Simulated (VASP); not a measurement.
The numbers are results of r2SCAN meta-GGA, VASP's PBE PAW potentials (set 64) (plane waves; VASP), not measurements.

Input for VASP

KPOINTS:
```
kpoints
0
Gamma
 10 10 10
0 0 0
```

POSCAR:
```
MnSb
1.0
  0.0000000000   2.8189865424   2.8189865424
  2.8189865424   0.0000000000   2.8189865424
  2.8189865424   2.8189865424   0.0000000000
Mn Sb
1 1
Cartesian
  0.0000000000   0.0000000000   0.0000000000
  2.8189865424   2.8189865424   2.8189865424
```

**INCAR**
```
LMAXMIX=4   ! l cut-off of mixed one-centre charges
IBRION=2
METAGGA=R2SCAN
PREC=Accurate
SIGMA=0.1
ISPIN=2   ! spin-polarised
LORBIT=10
SYSTEM=MnSb
LWAVE=F
LCHARG=F
ISMEAR=1   ! Methfessel-Paxton
NSW=60
EDIFFG=-0.01
NELM=100
ISIF=3
LMIXTAU=T
LASPH=T   ! aspherical one-centre terms
ALGO=Normal
LREAL=F
ENCUT=400   ! plane-wave cut-off (eV)
EDIFF=1E-6
MAGMOM=4.1 -0.2
```

POTCAR, in this order: Mn_pv Sb (PBE.64 set). Program: vasp_std.

Unless said otherwise, spin-orbit coupling is left out, though it shifts the bands of the heavy elements here.

Question: What does the run give for the energy per atom (σ→0), cell moment, volume per atom, band gap (on the k-mesh)?

Answer: 
The energy per atom (σ→0) is -20.417 eV/atom and the cell moment comes out as 4.04 μB. The band gap (on the k-mesh) is none (metal, semimetal or under 0.01 eV). The volume per atom comes out as 22.28 Å³/atom.

OSZICAR:
```
...
DAV:   4    -0.408335368604E+02    0.23297E-03   -0.37887E-04  3149   0.184E-01    0.845E-02
DAV:   5    -0.408334844210E+02    0.52439E-04   -0.23547E-04  2925   0.125E-01    0.284E-02
DAV:   6    -0.408334697202E+02    0.14701E-04   -0.66276E-06  3177   0.265E-02    0.185E-02
DAV:   7    -0.408334452110E+02    0.24509E-04   -0.47599E-06  3114   0.244E-02    0.580E-03
DAV:   8    -0.408334423168E+02    0.28942E-05   -0.51072E-07  1823   0.976E-03    0.112E-03
DAV:   9    -0.408334406703E+02    0.16466E-05   -0.96137E-08  1578   0.254E-03    0.604E-04
DAV:  10    -0.408334397679E+02    0.90241E-06   -0.17411E-08  1522   0.142E-03
   2 F= -.40833440E+02 E0= -.40833253E+02  d E =-.220821E-03  mag=     4.0445
```

The structure was generated: MnSb was put into the rock salt type (Fm-3m), which need not be its known phase. This run relaxes it. Symmetry was kept, so distortions that lower it aren't found. The start is the result of an earlier pass.
